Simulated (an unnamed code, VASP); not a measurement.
# SiSe2: VASP beside the unnamed code, part 2 of 2

Wanted: the spread between two codes on one cell, functional and k mesh. Of the first pair: The structure shown is the start of the unnamed-code relaxation below; VASP solves that cell, so the two are compared at the walk's first step.

VASP 6.6.1 and the unnamed code.

So far: Set-up; the unnamed code: relaxation, PBE; VASP: single point, PBE, start cell, pair 1.

### 3. VASP: single point, PBE, start cell, pair 1 (continued)

Level of this step: PBE; plane waves and PAW (Si, Se) (VASP).

Numbers of over 12 decimals in the logs are rounded to 6 here.

From OUTCAR (step 3):

```text
ion  position               nearest neighbor table
   1  0.000  0.000  0.500-   3 2.42   2 2.42   3 2.42   2 2.42   3 2.42   2 2.42
   2  0.333  0.667  0.542-   1 2.42   1 2.42   1 2.42
   3  0.667  0.333  0.458-   1 2.42   1 2.42   1 2.42

  LATTYP: Found a hexagonal cell.
 ALAT       =     3.4209290000
 C/A-ratio  =     9.5880388047

 Subroutine GETGRP returns: Found 12 space group operations
 (whereof 12 operations were pure point group operations)

The static configuration has the point symmetry D_3d.

 Found     12 irreducible k-points:

   k-points           NKPTS =     12   k-points in BZ     NKDIM =     12   number of bands    NBANDS=     14

   dimension x,y,z NGX =    24 NGY =   24 NGZ =  216
   dimension x,y,z NGXF=    48 NGYF=   48 NGZF=  432

   ENCUT  =  400.0 eV  29.40 Ry    5.42 a.u.   5.58  5.58 53.49*2*pi/ulx,y,z

   NELECT =      16.0000    total number of electrons

 k-points in reciprocal lattice and weights: Automatic mesh
   0.00000000  0.00000000  0.00000000       0.012
   0.11111111  0.00000000  0.00000000       0.074
   0.22222222  0.00000000  0.00000000       0.074
   0.33333333  0.00000000  0.00000000       0.074
   0.44444444  0.00000000  0.00000000       0.074
   0.11111111  0.11111111  0.00000000       0.074
   0.22222222  0.11111111  0.00000000       0.148
   0.33333333  0.11111111  0.00000000       0.148
   0.44444444  0.11111111  0.00000000       0.074
   0.22222222  0.22222222  0.00000000       0.074
   0.33333333  0.22222222  0.00000000       0.148
   0.33333333  0.33333333  0.00000000       0.025

 dipolmoment           0.000000      0.000000     -0.000000 electrons x Angstroem

 average (electrostatic) potential at core
       1 -93.6880       2 -61.4798       3 -61.4798

 E-fermi :  -3.3643

 k-point     1 :       0.0000    0.0000    0.0000
  band No.  band energies     occupation
    ...
      4      -5.1986      2.00000
      5      -4.2271      2.00000
      6      -4.2271      2.00000
      7      -4.0717      2.00000
      8      -4.0717      2.00000
      9      -0.9354      0.00000
     10       0.0622      0.00000
     11       0.8713      0.00000
     12       0.8713      0.00000
     13       1.3141      0.00000
    ...

 k-point     2 :       0.1111    0.0000    0.0000
  band No.  band energies     occupation
    ...
      4      -5.9105      2.00000
      5      -5.0987      2.00000
      6      -5.0173      2.00000
      7      -4.6996      2.00000
      8      -3.6753      2.00000
      9      -0.3114      0.00000
     10       0.4170      0.00000
     11       1.1867      0.00000
     12       1.2482      0.00000
     13       1.7221      0.00000
    ...

 k-point     3 :       0.2222    0.0000    0.0000
  band No.  band energies     occupation
    ...
      4      -7.8860      2.00000
      5      -6.1423      2.00000
      6      -5.8706      2.00000
      7      -4.9139      2.00000
      8      -3.7760      2.00000
      9      -1.3124      0.00000
     10       0.9843      0.00000
     11       1.8402      0.00000
     12       1.9786      0.00000
     13       2.1724      0.00000
    ...

  Total        2.8720850      2.8720862      2.7342663     -0.0000005      0.0000000     -0.0000000
  in kB       13.8425211     13.8425265     13.1782796     -0.0000023      0.0000000     -0.0000000
  external PRESSURE =      13.6211091 kB  Pullay stress =       0.0000000 kB

  energy-cutoff  :      400.00
  volume of cell :      332.42
      direct lattice vectors                 reciprocal lattice vectors
     3.420929000  0.000000000  0.000000000     0.292318256  0.168770040  0.000000000
    -1.710465000  2.962612000  0.000000000     0.000000000  0.337539982  0.000000000
     0.000000000  0.000000000 32.800000000     0.000000000  0.000000000  0.030487805

 POSITION                                       TOTAL-FORCE (eV/Angst)
 -----------------------------------------------------------------------------------
      0.00000      0.00000     16.40000         0.000000      0.000000      0.000000
     -0.00000      1.97507     17.79005        -0.000000      0.000000      0.989984
      1.71046      0.98754     15.00995         0.000000     -0.000000     -0.989984
 -----------------------------------------------------------------------------------
    total drift:                               -0.000000      0.000000     -0.000000

  FREE ENERGIE OF THE ION-ELECTRON SYSTEM (eV)
  ---------------------------------------------------
  free  energy   TOTEN  =       -13.2980780992 eV

  energy  without entropy=      -13.2980780818  energy(sigma->0) =      -13.29807809

 vacuum level on the upper side and lower side of the slab         1.925         1.925

 total charge
# of ion       s       p       d       tot
------------------------------------------
    1        0.687   0.804   0.000   1.491
    2        1.476   2.392   0.052   3.920
    3        1.476   2.392   0.052   3.920
--------------------------------------------------
tot          3.639   5.589   0.103   9.331

[... 3 further parts left out ...]
```

### 4. Comparison

Known differences besides the potentials themselves: the unnamed code cuts the interaction across the vacuum, VASP repeats the sheet with a dipole correction (LDIPOL); the data sets hold 36 valence electrons in the unnamed code (on its PAW soft_1 files) and 16 in VASP; the cutoff is 420 eV in the unnamed code and 400 eV in VASP. Total energies have different zeros and are not compared.

Forces (eV/Å; atoms numbered as in POSCAR):

```csv
atom,"unnamed code x, y, z","VASP x, y, z"
Si1,"0.000, 0.000, 0.000","0.000, 0.000, 0.000"
Se2,"0.000, 0.000, 0.964","0.000, 0.000, 0.990"
Se3,"0.000, 0.000, -0.964","0.000, 0.000, -0.990"
```

The forces differ by 12 meV/Å r.m.s., which is 2.6 % of the r.m.s. force of 0.467 eV/Å (both taken over all components). Where the cell holds vacuum, a pressure given here is an average over it and none of the material.

### 5. The unnamed code: relaxation, PBE

This run makes the geometry at which the two programs are then compared.

The structure compared here is the end of the unnamed-code relaxation.

This is the run of step 2 again, met here at its other cell.

### 6. VASP: single point, PBE, relaxed cell, pair 2

The same cell, functional, mesh and smearing now go to VASP, with its own data sets.

Contents of INCAR:

```
SYSTEM = SiSe2
PREC = Accurate
ENCUT = 400
EDIFF = 1E-06
NELM = 120
ISMEAR = -1
SIGMA = 0.02
LREAL = .FALSE.
ALGO = Normal
GGA = PE
NBANDS = 14
LORBIT = 11
LWAVE = .FALSE.
LCHARG = .FALSE.
ISIF = 2
LDIPOL = .TRUE.
IDIPOL = 3
DIPOL = 0.5 0.5 0.5
LVHAR = .TRUE.
LASPH = .TRUE.
GGA_COMPAT = .FALSE.
EFERMI = MIDGAP
NELMDL = -8
```

Contents of POSCAR:

```
SiSe2
1.0
    3.5082383166      0.0000000000      0.0000000000
   -1.7541191583      3.0382235047      0.0000000000
    0.0000000000      0.0000000000     32.8000000000
Si Se
1 2
Direct
    0.0000000000      0.0000000000      0.5000000000
    0.3333333333      0.6666666667      0.5437894691
    0.6666666667      0.3333333333      0.4562105309
```

Contents of KPOINTS:

```
Automatic mesh
0
Gamma
9 9 1
0 0 0
```

PAW data sets: Si and Se (PBE family, release 64).

Run with:

```bash
> mpirun -np 1 vasp_std
```

Output:

```text
[... set-up lines as in an earlier step ...]
 entering main loop
       N       E                     dE             d eps       ncg     rms          rms(c)
DAV:   1     0.111783617019E+03    0.11178E+03   -0.40085E+03   336   0.623E+02
DAV:   2    -0.135802058845E+00   -0.11192E+03   -0.10229E+03   590   0.121E+02
DAV:   3    -0.131853368487E+02   -0.13050E+02   -0.12774E+02   452   0.566E+01
DAV:   4    -0.135392093091E+02   -0.35387E+00   -0.35190E+00   446   0.110E+01
[...]
DAV:  21    -0.134142026866E+02   -0.69997E-05   -0.15878E-07   356   0.127E-03    0.351E-04
DAV:  22    -0.134142038552E+02   -0.11686E-05   -0.28550E-08   354   0.537E-04    0.174E-04
DAV:  23    -0.134142046991E+02   -0.84395E-06   -0.17524E-08   324   0.344E-04
   1 F= -.13414205E+02 E0= -.13414205E+02  d E =-.648414E-07
```

Parts of OUTCAR (step 6):

```text
  Total        0.0276912      0.0276912      0.0435387     -0.0000000      0.0000000     -0.0000000
  in kB        0.1269022      0.1269022      0.1995280     -0.0000000      0.0000000     -0.0000000
  external PRESSURE =       0.1511108 kB  Pullay stress =       0.0000000 kB

 POSITION                                       TOTAL-FORCE (eV/Angst)
 -----------------------------------------------------------------------------------
      0.00000      0.00000     16.40000         0.000000      0.000000      0.000000
     -0.00000      2.02548     17.83629        -0.000000     -0.000000      0.020749
      1.75412      1.01274     14.96371         0.000000      0.000000     -0.020749
 -----------------------------------------------------------------------------------
    total drift:                               -0.000000      0.000000      0.000000

  FREE ENERGIE OF THE ION-ELECTRON SYSTEM (eV)
  ---------------------------------------------------
  free  energy   TOTEN  =       -13.4142046991 eV

  energy  without entropy=      -13.4142046343  energy(sigma->0) =      -13.41420467

[... 1 part as in an earlier step ...]

[... 2 further parts left out ...]
[key lines of the parts left out:]
E-fermi :  -3.5459
```

### 7. Side by side

What differs besides the data sets and the points named for the pairs above, as far as they apply: the data sets hold 36 valence electrons in the unnamed code (on its PAW soft_1 files) and 16 in VASP. Total energies have different zeros and are not compared.

Both answers:

```csv
quantity,unnamed code,VASP,difference
gap on the k mesh (eV),0.571,0.566,+0.005
```

The largest component of a force difference here is 19 meV/Å. A gap on the mesh is an upper bound, since the band edges may lie between its points. Where the cell holds vacuum, a pressure given here is an average over it and none of the material.

### 8. Outcome

* r.m.s. force difference (single point, PBE, start cell, pair 1): 2.6 % of the r.m.s. force
* difference in gap on the k mesh (single point, PBE, relaxed cell, pair 2): 0.0047 eV
* r.m.s. force difference (single point, PBE, relaxed cell, pair 2): 8.8 meV/Å

What this shows: The r.m.s. force difference is 2.6 % of the r.m.s. force (single point, PBE, start cell, pair 1), within the 3 % picked in this series as the mark of a large difference. The data sets hold unlike numbers of valence electrons (36 in the unnamed code and 16 in VASP), so part of the differences may come from the potentials. Such differences can come from data sets, numerical settings and the points named under the comparisons, not from the functional's error against experiment.

[Lines on the potential files, build, host, timing and source positions are cut from VASP's logs without a mark.]

[Logs are printed without paths, hosts, clocks, repeated set-up lines and the standing remarks that a program may print on its own settings, such as how far it seeks lower states.]

[Hosts, paths, dates, database ids (printed as entryN), source tags and the programs' standing remarks are cut or masked in the printed files.]

[VASP runs that did not converge can be left out without a line of their own.]
